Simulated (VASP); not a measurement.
The system is B2Ru3.

```xyz
5
Lattice="2.9000 0.0000 0.0000 -1.4500 2.5115 0.0000 0.0000 0.0000 7.4000" Properties=species:S:1:pos:R:3 pbc="T T T"
B     0.0000    1.6743    0.0000
B     1.4500    0.8372    0.0000
Ru    0.0000    0.0000    1.5910
Ru    0.0000    0.0000    5.8090
Ru    0.0000    1.6743    3.7000
```

```yaml
Program: VASP 6.6.1
Task: relaxation of cell and atoms
Functional: PBE
Potentials_or_basis: VASP PAW PBE potentials, release 64 (B, Ru_pv)
Cutoff: 500 eV
k_mesh: 6 × 6 × 2
Occupations: gaussian, width 0.2 eV
Spin: no spin polarisation
```

At the start: pressure 3.6 GPa; volume 10.78 Å³/atom.

**Question.** How do energy, volume and symmetry change on relaxing?

**Answer.** Over 13 steps the energy falls by 29.0 meV/atom and the volume is 11.16 Å³/atom (+3.5 %); space group P-6m2 (No. 187, to 0.1 Å) before and after.

The path:
```
step  energy change (eV)  largest force (eV/Å)  pressure (GPa)  volume (Å³)
   1              0.0000                0.7512            3.65        53.90
   2             -0.0382                0.6014           -5.25        55.83
   3             -0.0398                0.6187           -3.85        55.50
   4             -0.0810                0.3840           -2.28        55.38
   5             -0.1071                0.1430            0.96        55.20
   6             -0.1214                0.1263            0.24        55.49
   7             -0.1398                0.1439           -1.05        56.10
   8             -0.1392                0.2565           -1.26        56.23
   9             -0.1400                0.1752           -1.12        56.14
  10             -0.1435                0.1500            1.37        55.59
  11             -0.1438                0.1562            0.83        55.70
  12             -0.1446                0.1030           -0.50        55.87
  13             -0.1452                0.0020            0.02        55.80
```

Final structure:
```
CELL_PARAMETERS angstrom
3.01461 0.00000 0.00000
-1.50731 2.61073 0.00000
0.00000 0.00000 7.09049
ATOMIC_POSITIONS crystal
B 0.33333 0.66667 0.00000
B 0.66667 0.33333 0.00000
Ru 0.00000 0.00000 0.19590
Ru 0.00000 0.00000 0.80410
Ru 0.33333 0.66667 0.50000
```

Caveat: the k points lie up to 0.44 Å⁻¹ apart in the final cell, too coarse for converged energies and pressures of a metal; the highest band is partly filled, so the run has too few bands.

The PBE cell relaxation behind this (5 atoms in its input) took 3.8 min of wall time on one MPI rank of Intel Xeon 8481C. Command: `mpirun -np 1 vasp_std > vasp.out`. The host was shared with other jobs.
